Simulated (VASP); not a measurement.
A convergence study with VASP on Ir (fcc): one setting is varied, all else stays as given below, so the limit is that of these other settings.

```xyz
1
Lattice="0.0000 1.9200 1.9200 1.9200 0.0000 1.9200 1.9200 1.9200 0.0000" Properties=species:S:1:pos:R:3 pbc="T T T"
Ir     0.0000     0.0000     0.0000
```

Computed with PBEsol GGA, VASP's PBE PAW potentials (set 64) (plane waves; VASP). The tightest run used: 550 eV cut-off, 26×26×26 Γ-centred mesh, first-order Methfessel-Paxton smearing of 0.10 eV, potentials Ir.

### Question
The settings run are 1×1×1 mesh; 2×2×2 mesh; 3×3×3 mesh; 4×4×4 mesh; 5×5×5 mesh; 6×6×6 mesh; 7×7×7 mesh; 8×8×8 mesh; 10×10×10 mesh; 11×11×11 mesh; 12×12×12 mesh; 13×13×13 mesh; 15×15×15 mesh; 16×16×16 mesh; 17×17×17 mesh; 19×19×19 mesh; 20×20×20 mesh; 21×21×21 mesh; 22×22×22 mesh; 23×23×23 mesh; 25×25×25 mesh; 26×26×26 mesh. From which on does the stress (every component) stay within 0.5 GPa of the tightest run?

### Answer
From 10×10×10 mesh on: it is off by 0.06 there and by no more than 0.5 in any finer run, while 8×8×8 mesh is off by 1.43. This is a close call: 11×11×11 mesh sits right at the limit, at 0.50, so the small difference at 10×10×10 is partly luck, and 12×12×12 mesh (0.41) is the safer choice.
```json
[
 {"setting": "1×1×1 mesh", "E (eV/atom)": "-18.6406", "pressure (GPa)": "-58.67", "irreducible k-points": "1", "difference judged (GPa)": "56.72"},
 {"setting": "2×2×2 mesh", "E (eV/atom)": "-4.9109", "pressure (GPa)": "76.94", "irreducible k-points": "3", "difference judged (GPa)": "78.89"},
 {"setting": "3×3×3 mesh", "E (eV/atom)": "-8.5052", "pressure (GPa)": "23.65", "irreducible k-points": "4", "difference judged (GPa)": "25.61"},
 {"setting": "4×4×4 mesh", "E (eV/atom)": "-10.3151", "pressure (GPa)": "-11.81", "irreducible k-points": "8", "difference judged (GPa)": "9.85"},
 {"setting": "5×5×5 mesh", "E (eV/atom)": "-9.5676", "pressure (GPa)": "2.36", "irreducible k-points": "10", "difference judged (GPa)": "4.31"},
 {"setting": "6×6×6 mesh", "E (eV/atom)": "-9.7550", "pressure (GPa)": "-1.14", "irreducible k-points": "16", "difference judged (GPa)": "0.82"},
 {"setting": "7×7×7 mesh", "E (eV/atom)": "-9.8947", "pressure (GPa)": "-3.07", "irreducible k-points": "20", "difference judged (GPa)": "1.12"},
 {"setting": "8×8×8 mesh", "E (eV/atom)": "-9.7418", "pressure (GPa)": "-0.53", "irreducible k-points": "29", "difference judged (GPa)": "1.43"},
 {"setting": "10×10×10 mesh", "E (eV/atom)": "-9.8227", "pressure (GPa)": "-1.89", "irreducible k-points": "47", "difference judged (GPa)": "0.06"},
 {"setting": "11×11×11 mesh", "E (eV/atom)": "-9.7899", "pressure (GPa)": "-1.45", "irreducible k-points": "56", "difference judged (GPa)": "0.50"},
 {"setting": "12×12×12 mesh", "E (eV/atom)": "-9.8381", "pressure (GPa)": "-2.36", "irreducible k-points": "72", "difference judged (GPa)": "0.41"},
 {"setting": "13×13×13 mesh", "E (eV/atom)": "-9.8105", "pressure (GPa)": "-1.69", "irreducible k-points": "84", "difference judged (GPa)": "0.26"},
 {"setting": "15×15×15 mesh", "E (eV/atom)": "-9.8245", "pressure (GPa)": "-2.06", "irreducible k-points": "120", "difference judged (GPa)": "0.11"},
 {"setting": "16×16×16 mesh", "E (eV/atom)": "-9.8091", "pressure (GPa)": "-1.66", "irreducible k-points": "145", "difference judged (GPa)": "0.30"},
 {"setting": "17×17×17 mesh", "E (eV/atom)": "-9.8203", "pressure (GPa)": "-2.01", "irreducible k-points": "165", "difference judged (GPa)": "0.06"},
 {"setting": "19×19×19 mesh", "E (eV/atom)": "-9.8113", "pressure (GPa)": "-1.77", "irreducible k-points": "220", "difference judged (GPa)": "0.18"},
 {"setting": "20×20×20 mesh", "E (eV/atom)": "-9.8244", "pressure (GPa)": "-2.05", "irreducible k-points": "256", "difference judged (GPa)": "0.10"},
 {"setting": "21×21×21 mesh", "E (eV/atom)": "-9.8189", "pressure (GPa)": "-1.92", "irreducible k-points": "286", "difference judged (GPa)": "0.04"},
 {"setting": "22×22×22 mesh", "E (eV/atom)": "-9.8151", "pressure (GPa)": "-1.91", "irreducible k-points": "328", "difference judged (GPa)": "0.04"},
 {"setting": "23×23×23 mesh", "E (eV/atom)": "-9.8223", "pressure (GPa)": "-1.98", "irreducible k-points": "364", "difference judged (GPa)": "0.03"},
 {"setting": "25×25×25 mesh", "E (eV/atom)": "-9.8177", "pressure (GPa)": "-1.96", "irreducible k-points": "455", "difference judged (GPa)": "0.01"},
 {"setting": "26×26×26 mesh", "E (eV/atom)": "-9.8208", "pressure (GPa)": "-1.95", "irreducible k-points": "511", "difference judged (GPa)": "0.00"}
]
```

The compound is Ir in the fcc structure. The cell was not relaxed at this level.
